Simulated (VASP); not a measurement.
Output of a VASP run:

**OSZICAR**
```
...
DAV:   4    -0.337219107023E+02    0.23827E-04   -0.66428E-05   520   0.358E-02    0.294E-02
DAV:   5    -0.337219027157E+02    0.79866E-05   -0.45118E-05   464   0.263E-02
   2 F= -.33721903E+02 E0= -.33721903E+02  d E =-.812790E-02
       N       E                     dE             d eps       ncg     rms          rms(c)
DAV:   1    -0.337246751178E+02   -0.27644E-02   -0.52703E+00   456   0.766E+00    0.626E-01
DAV:   2    -0.337350641038E+02   -0.10389E-01   -0.14641E-01   526   0.149E+00    0.273E-01
DAV:   3    -0.337353370209E+02   -0.27292E-03   -0.86066E-03   688   0.289E-01    0.166E-01
DAV:   4    -0.337352507557E+02    0.86265E-04   -0.64886E-04   536   0.113E-01    0.862E-02
DAV:   5    -0.337353193649E+02   -0.68609E-04   -0.43958E-04   596   0.795E-02    0.233E-02
DAV:   6    -0.337353760204E+02   -0.56656E-04   -0.10825E-04   450   0.314E-02    0.226E-02
DAV:   7    -0.337353940083E+02   -0.17988E-04   -0.64864E-06   332   0.972E-03    0.173E-02
DAV:   8    -0.337354694647E+02   -0.75456E-04   -0.26624E-05   372   0.169E-02    0.987E-03
DAV:   9    -0.337354893043E+02   -0.19840E-04   -0.28736E-06   338   0.618E-03    0.350E-03
DAV:  10    -0.337355392890E+02   -0.49985E-04   -0.12116E-05   348   0.722E-03    0.407E-03
DAV:  11    -0.337355642285E+02   -0.24940E-04   -0.38057E-06   350   0.417E-03    0.248E-03
DAV:  12    -0.337355806911E+02   -0.16463E-04   -0.38393E-06   350   0.345E-03    0.160E-03
DAV:  13    -0.337355868099E+02   -0.61188E-05   -0.11302E-06   326   0.214E-03
   3 F= -.33735587E+02 E0= -.33735587E+02  d E =-.218120E-01
       N       E                     dE             d eps       ncg     rms          rms(c)
DAV:   1    -0.337353534055E+02    0.22729E-03   -0.51243E-01   456   0.242E+00    0.194E-01
DAV:   2    -0.337363455091E+02   -0.99210E-03   -0.14433E-02   520   0.470E-01    0.855E-02
DAV:   3    -0.337363595604E+02   -0.14051E-04   -0.84934E-04   688   0.910E-02    0.517E-02
DAV:   4    -0.337363359894E+02    0.23571E-04   -0.63853E-05   512   0.370E-02    0.262E-02
DAV:   5    -0.337363313740E+02    0.46154E-05   -0.37741E-05   456   0.237E-02
   4 F= -.33736331E+02 E0= -.33736331E+02  d E =-.225566E-01
       N       E                     dE             d eps       ncg     rms          rms(c)
DAV:   1    -0.337374730930E+02   -0.11371E-02   -0.22721E-01   456   0.176E+00    0.128E-01
DAV:   2    -0.337380091339E+02   -0.53604E-03   -0.67440E-03   526   0.335E-01    0.626E-02
DAV:   3    -0.337380381870E+02   -0.29053E-04   -0.34413E-04   720   0.596E-02    0.400E-02
DAV:   4    -0.337380385169E+02   -0.32993E-06   -0.12232E-05   338   0.194E-02
   5 F= -.33738039E+02 E0= -.33738039E+02  d E =-.170714E-02
       N       E                     dE             d eps       ncg     rms          rms(c)
DAV:   1    -0.337352792461E+02    0.27589E-02   -0.20425E+00   456   0.528E+00    0.388E-01
DAV:   2    -0.337401433378E+02   -0.48641E-02   -0.60766E-02   532   0.100E+00    0.178E-01
DAV:   3    -0.337404119700E+02   -0.26863E-03   -0.30926E-03   720   0.179E-01    0.113E-01
DAV:   4    -0.337404095082E+02    0.24618E-05   -0.11356E-04   530   0.550E-02    0.578E-02
DAV:   5    -0.337404285591E+02   -0.19051E-04   -0.77521E-05   546   0.375E-02    0.112E-02
DAV:   6    -0.337404473505E+02   -0.18791E-04   -0.19656E-05   406   0.145E-02    0.852E-03
DAV:   7    -0.337404558393E+02   -0.84888E-05   -0.14381E-06   318   0.500E-03
   6 F= -.33740456E+02 E0= -.33740456E+02  d E =-.412447E-02
```

File OUTCAR:
```
------------------------ aborting loop because EDIFF is reached ----------------------------------------
  FORCE on cell =-STRESS in cart. coord.  units (eV):
  Direction    XX          YY          ZZ          XY          YZ          ZX
  --------------------------------------------------------------------------------------
  Total       -1.5569750     -1.5569750     -0.3398145      0.0000000      0.0000000      0.0000000
  in kB       -3.3805583     -3.3805583     -0.7378170      0.0000000      0.0000000      0.0000000
  external PRESSURE =      -2.4996445 kB  Pullay stress =       0.0000000 kB
  volume of cell :      737.91
      direct lattice vectors                 reciprocal lattice vectors
     5.012598660  0.000000000  0.000000000     0.199497320  0.000000000  0.000000000
     0.000000000  5.012598660  0.000000000     0.000000000  0.199497320  0.000000000
     0.000000000  0.000000000 29.368240666     0.000000000  0.000000000  0.034050388
 POSITION                                       TOTAL-FORCE (eV/Angst)
 -----------------------------------------------------------------------------------
      0.00000      2.50630      9.44959         0.000000     -0.000000      0.011386
      2.50630      0.00000     12.87405         0.000000      0.000000      0.026055
      0.00000      2.50630     16.49419         0.000000     -0.000000     -0.026055
      2.50630      0.00000     19.91865         0.000000      0.000000     -0.011386
      0.00000      2.50630     12.90954        -0.000000      0.000000      0.025739
      2.50630      0.00000      9.34360        -0.000000     -0.000000     -0.001537
      0.00000      2.50630     20.02464         0.000000      0.000000      0.001537
      2.50630      0.00000     16.45870         0.000000      0.000000     -0.025739
 -----------------------------------------------------------------------------------
    total drift:                               -0.000000      0.000000      0.000000
  FREE ENERGIE OF THE ION-ELECTRON SYSTEM (eV)
  ---------------------------------------------------
  free  energy   TOTEN  =       -33.7404558393 eV

  energy  without entropy=      -33.7404558393  energy(sigma->0) =      -33.74045584

 reached required accuracy - stopping structural energy minimisation
```
(Selected blocks of OUTCAR.)

**POSCAR**
```
BaTe(100) slab
1
    5.0125986597     0.0000000000     0.0000000000
    0.0000000000     5.0125986597    -0.0000000000
   -0.0000000000    -0.0000000000    29.3682406660
Ba Te
4 4
Direct
  0.0000000000   0.5000000000   0.3189660000
  0.5000000000   0.0000000000   0.4396550000
  0.0000000000   0.5000000000   0.5603450000
  0.5000000000   0.0000000000   0.6810340000
  0.0000000000   0.5000000000   0.4396550000
  0.5000000000   0.0000000000   0.3189660000
  0.0000000000   0.5000000000   0.6810340000
  0.5000000000   0.0000000000   0.5603450000
```

Task: Write an INCAR and KPOINTS that could have produced this output.

Result: This is not unique; one that fits is the input of the run itself, PBE GGA, plane waves, VASP's PBE PAW potentials (set 64).

KPOINTS:
```
Automatic
0
gamma
 4 4 1
0 0 0
```

INCAR:
```
SYSTEM = BaTe(100) slab
PREC = Normal; ENCUT = 400; LREAL = .FALSE.
LASPH = .TRUE.
EDIFF = 1E-5; NELM = 100; NELMIN = 4
ALGO = Normal; LMAXMIX = 4
ISMEAR = 0; SIGMA = 0.05
GGA = PE
IBRION = 2; NSW = 50; ISIF = 2
EDIFFG = -0.03
LWAVE = .TRUE.; LCHARG = .FALSE.
DIPOL = 0.5 0.5 0.5
LDIPOL = .TRUE.; IDIPOL = 3
```

POTCAR, in this order: Ba_sv Te (PBE.64 set). Program: vasp_std.

The cell is a thin slab with vacuum, built from BaTe (rock salt): (100) face.
